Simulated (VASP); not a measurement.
VASP runs on SiRh (space group P2_13) share one base input (PBEsol GGA, plane waves, VASP's PBE PAW potentials (set 64)) and change the settings named in each case.

File POSCAR:
```
SiRh
1
    4.6860800000     0.0000000000     0.0000000000
    0.0000000000     4.6860800000     0.0000000000
    0.0000000000     0.0000000000     4.6860800000
Si Rh
4 4
Direct
  0.1581000000   0.3419000000   0.6581000000
  0.3419000000   0.6581000000   0.1581000000
  0.6581000000   0.1581000000   0.3419000000
  0.8419000000   0.8419000000   0.8419000000
  0.8467100000   0.6532900000   0.3467100000
  0.6532900000   0.3467100000   0.8467100000
  0.3467100000   0.8467100000   0.6532900000
  0.1532900000   0.1532900000   0.1532900000
```

INCAR:
```
! general
SYSTEM  = SiRh
PREC    = Accurate
ENCUT   = 300
LREAL   = F
LASPH   = T

! electronic loop
EDIFF   = 1E-6
NELM    = 100
ALGO    = Normal
LMAXMIX = 4

! smearing
ISMEAR  = -1
SIGMA   = 0.1

! functional
GGA     = PS

! ions
ISIF    = 2

! output
LWAVE   = F
LCHARG  = F
```

File KPOINTS:
```
Automatic mesh
0
gamma
 6 6 6
```

POTCAR, in this order: Si Rh_pv (PBE.64 set). Program: vasp_std.

| change | E(σ→0) (eV/atom) | pressure (GPa) | −TS (eV) |
|---|---|---|---|
| base run | -7.8265 | -2.16 | -0.0420 |
| GGA removed, POTCAR Si Rh_pv (LDA.64 set) | -8.1916 | [?] | -0.0425 |
| GGA_COMPAT = .FALSE., LNONCOLLINEAR = .TRUE., LSORBIT = .TRUE., MAGMOM = 0.0 0.0 0.0 0.0 0.0 0.0 0.0 0.0 0.0 0.0 0.0 0.0 0.0 0.0 0.0 0.0 0.0 0.0 0.0 0.0 0.0 0.0 0.0 0.0, program vasp_ncl | -7.8995 | [?] | -0.0421 |
| KPOINTS 7×7×7 Γ-centred mesh | -7.8266 | -2.17 | -0.0409 |

### Question
Fill in the missing entries.

### Answer

- GGA removed, POTCAR Si Rh_pv (LDA.64 set), pressure (GPa): -6.08
- GGA_COMPAT = .FALSE., LNONCOLLINEAR = .TRUE., LSORBIT = .TRUE., MAGMOM = 0.0 0.0 0.0 0.0 0.0 0.0 0.0 0.0 0.0 0.0 0.0 0.0 0.0 0.0 0.0 0.0 0.0 0.0 0.0 0.0 0.0 0.0 0.0 0.0, program vasp_ncl, pressure (GPa): -2.03

Energies of different potentials or functionals have different zeros.  At 300 eV the pressure can carry a Pulay error. −TS moves less with the functional or spin–orbit coupling than with the k-mesh, so its small changes there mean nothing.

Left out are runs that ran out of time, are held back, or changed the cell or the kind of run, fixed moments of cells without a moment, rows past the twelfth, gaps on odd meshes, pressures of charged cells and columns that move by less than the noise.

The structure comes from a computed database's SiRh entry (P2_13); how it stands against other phases isn't given here. The cell was not relaxed at this level.
